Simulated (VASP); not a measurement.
# Sc2C (Fm-3m) in VASP: reference runs

Aim: a first look at Sc2C with PBE, on the cell as given.

Everything below comes from runs of VASP 6.6.1. Logs are shortened: lines on timing, memory, paths and dates and some standing lists are left out, and cuts for length are marked.

**1. The structure**

The structure is cubic, space group Fm-3m (No. 225). The conventional cell has a = 5.642 Å, b = 5.642 Å, c = 5.642 Å, α = 90.00°, β = 90.00°, γ = 90.00°. Around Sc (site symmetry -43m) lie 4 C at 2.44 Å. C (site symmetry m-3m) has 8 Sc at 2.44 Å as nearest neighbours.

The cell was built by a generator and needn't be a form met in nature.

**2. Single point, PBE**

INCAR reads:

```
SYSTEM = Sc2C
  PREC = Accurate
  ENCUT = 520
  EDIFF = 1E-7
  ISMEAR = -1
  SIGMA = 0.05
  LREAL = .False.
  LASPH = .True.
  NELM = 80
  ALGO = Normal
  ISIF = 2
  LWAVE = .False.
  LCHARG = .False.
  GGA = PE
  NBANDS = 20
```

KPOINTS reads:

```
Automatic mesh
0
Gamma
  8 8 8
  0 0 0
```

POSCAR reads:

```
Sc2C
1.0
    0.0000000000      2.8209500000      2.8209500000
    2.8209500000      0.0000000000      2.8209500000
    2.8209500000      2.8209500000      0.0000000000
Sc C
2 1
Direct
    0.7500000000      0.7500000000      0.7500000000
    0.2500000000      0.2500000000      0.2500000000
    0.0000000000      0.0000000000      0.0000000000
```

Potentials or basis: VASP PAW PBE potentials, release 64 (Sc_sv, C).

Command:

```sh
$ cat potpaw_PBE.64/Sc_sv/POTCAR potpaw_PBE.64/C/POTCAR > POTCAR
$ mpirun -np 1 vasp_std > vasp.out
```

OUTCAR:

```text
SYSTEM = Sc2C
   PREC = Accurate
   ENCUT = 520
   EDIFF = 1E-7
   ISMEAR = -1
   LREAL = .False.
   LASPH = .True.
   NELM = 80
   ISIF = 2
   GGA = PE

 ion  position               nearest neighbor table
   1  0.750  0.750  0.750-   3 2.44   3 2.44   3 2.44   3 2.44   2 2.82   2 2.82   2 2.82   2 2.82
                             2 2.82   2 2.82
   2  0.250  0.250  0.250-   3 2.44   3 2.44   3 2.44   3 2.44   1 2.82   1 2.82   1 2.82   1 2.82
                             1 2.82   1 2.82
   3  0.000  0.000  0.000-   1 2.44   1 2.44   1 2.44   1 2.44   2 2.44   2 2.44   2 2.44   2 2.44

  LATTYP: Found a face centered cubic cell.
 ALAT       =     5.6419000000

  Lattice vectors:

 A1 = (   0.0000000000,   2.8209500000,   2.8209500000)
 A2 = (   2.8209500000,   0.0000000000,   2.8209500000)
 A3 = (   2.8209500000,   2.8209500000,   0.0000000000)

Analysis of symmetry for initial positions (statically):
=====================================================================
 Subroutine PRICEL returns:
 Original cell was already a primitive cell.

 Routine SETGRP: Setting up the symmetry group for a
 face centered cubic supercell.

 Subroutine GETGRP returns: Found 48 space group operations
 (whereof 48 operations were pure point group operations)
 out of a pool of 48 trial point group operations.

The static configuration has the point symmetry O_h .

Analysis of symmetry for dynamics (positions and initial velocities):
=====================================================================
 Subroutine PRICEL returns:
 Original cell was already a primitive cell.

 Routine SETGRP: Setting up the symmetry group for a
 face centered cubic supercell.

 Subroutine GETGRP returns: Found 48 space group operations
 (whereof 48 operations were pure point group operations)
 out of a pool of 48 trial point group operations.

The dynamic configuration has the point symmetry O_h .

 Subroutine INISYM returns: Found 48 space group operations
 (whereof 48 operations are pure point group operations),
 and found     1 'primitive' translations

----------------------------------------------------------------------------------------

                                     Primitive cell

  volume of cell :      44.8969

  direct lattice vectors                    reciprocal lattice vectors
     0.000000000  2.820950000  2.820950000    -0.177245254  0.177245254  0.177245254
[... 87 lines left out ...]
   NELM   =     80;   NELMIN=  2; NELMDL= -5     # of ELM steps
   EDIFF  = 0.1E-06   stopping-criterion for ELM
   LREAL  =      F    real-space projection
   EDIFFG = 0.1E-05   stopping-criterion for IOM
   NSW    =      0    number of steps for IOM
   IBRION =     -1    ionic relax: 0-MD 1-quasi-New 2-CG
   NFREE  =      0    steps in history (QN), initial steepest desc. (CG)
   ISIF   =      2    stress and relaxation
   ISYM   =      2    0-nonsym 1-usesym 2-fastsym
   POTIM  = 0.5000    time-step for ionic-motion
   TEBEG  =    0.0;   TEEND  =   0.0 temperature during run
   PSTRESS=    0.0 pullay stress
   NELECT =      26.0000    total number of electrons
   NUPDOWN=      -1.0000    fix difference up-down
   EMIN   =  10.00;   EMAX   =-10.00  energy-range for DOS
   EFERMI =   0.00;   METHOD = LEGACY
   ISMEAR =    -1;   SIGMA  =   0.05  broadening in eV -4-tet -1-fermi 0-gaus
   EFERMI_NEDOS =   21; number of points for ismear=-14 and -15
   IALGO  =     38    algorithm
   IMIX   =      4    mixing-type and parameters
     AMIX     =   0.40;   BMIX     =  1.00
     AMIX_MAG =   1.60;   BMIX_MAG =  1.00
  volume/ion in A,a.u.               =      14.97       100.99
  Fermi-wavevector in a.u.,A,eV,Ry     =   1.364564  2.578652 25.334521  1.862035
  Thomas-Fermi vector in A             =   2.490869
   LORBIT       =      0    0 simple, 1 ext, 2 COOP (PROOUT), +10 PAW based schemes
   GGA     = PE    functional components
   LHFCALC =     F    Hartree Fock is set to
   AEXX    =    0.0000 exact exchange contribution
   IVDW    =     0    specifies the selected vdW correction
   LEPSILON=     F    determine dielectric tensor
   LRPA    =     F    only Hartree local field effects (RPA)
 non-spin polarized calculation
  energy-cutoff  :      520.00
  volume of cell :       44.90
 maximum number of plane-waves:      1243
 NGX is ok and might be reduce to    30
   NGX = 15   NGY = 15   NGZ = 15

 number of electron      26.0000001 magnetization

 Free energy of the ion-electron system (eV)
  ---------------------------------------------------
  ext. energy  EPLUGINS =         0.00000000
  ---------------------------------------------------
  free energy    TOTEN  =       -22.33641160 eV

  energy without entropy =      -22.32095330  energy(sigma->0) =      -22.32868245

 E-fermi :   5.6057     XC(G=0): -11.1475

 val. band max:        5.4998245448   @ k =   0.2500   0.0000   0.0000
 cond. band min:       5.6491276033   @ k =   0.3750   0.2500   0.0000
 fundamental gap:      0.1493030585
 Fermi energy:         5.6056598381

 k-point     1 :       0.0000    0.0000    0.0000
  band No.  band energies     occupation
      1     -43.6841      2.00000
      2     -43.3592      2.00000
      3     -22.4874      2.00000
      4     -22.4874      2.00000
      5     -22.4874      2.00000
      6     -21.9149      2.00000
[... 541 lines left out ...]
     19       8.9727      0.00000
     20       9.0045      0.00000

 [... further k-points ...]

------------------------ aborting loop because EDIFF is reached ----------------------------------------

  FORCE on cell =-STRESS in cart. coord.  units (eV):
  Direction    XX          YY          ZZ          XY          YZ          ZX
  --------------------------------------------------------------------------------------
  -------------------------------------------------------------------------------------
  Total        0.1252244      0.1252244      0.1252244      0.0000000      0.0000000      0.0000000
  in kB        4.4687227      4.4687227      4.4687227      0.0000000      0.0000000      0.0000000
  external PRESSURE =       4.4687227 kB  Pullay stress =       0.0000000 kB

 VOLUME and BASIS-vectors are now :
 -----------------------------------------------------------------------------
  energy-cutoff  :      520.00
  volume of cell :       44.90
      direct lattice vectors                 reciprocal lattice vectors
     0.000000000  2.820950000  2.820950000    -0.177245254  0.177245254  0.177245254
     2.820950000  0.000000000  2.820950000     0.177245254 -0.177245254  0.177245254
     2.820950000  2.820950000  0.000000000     0.177245254  0.177245254 -0.177245254

 POSITION                                       TOTAL-FORCE (eV/Angst)
 -----------------------------------------------------------------------------------
      4.23142      4.23142      4.23142        -0.000000     -0.000000     -0.000000
      1.41047      1.41047      1.41047         0.000000      0.000000      0.000000
      0.00000      0.00000      0.00000        -0.000000     -0.000000     -0.000000
 -----------------------------------------------------------------------------------
    total drift:                               -0.000000      0.000000      0.000000

  FREE ENERGIE OF THE ION-ELECTRON SYSTEM (eV)
  ---------------------------------------------------
  free  energy   TOTEN  =       -22.3364116001 eV

  energy  without entropy=      -22.3209533032  energy(sigma->0) =      -22.32868245
```

Wall time 47 s (1 thread of Intel Xeon Platinum 8259CL at 2.50GHz (Skylake/Cascade Lake), shared host); peak memory 0.17 GiB.

Results:

```
Free energy            : -22.3364 eV
Pressure               : 0.4 GPa
Band gap on the k mesh : none (metal or under the smearing width)
```
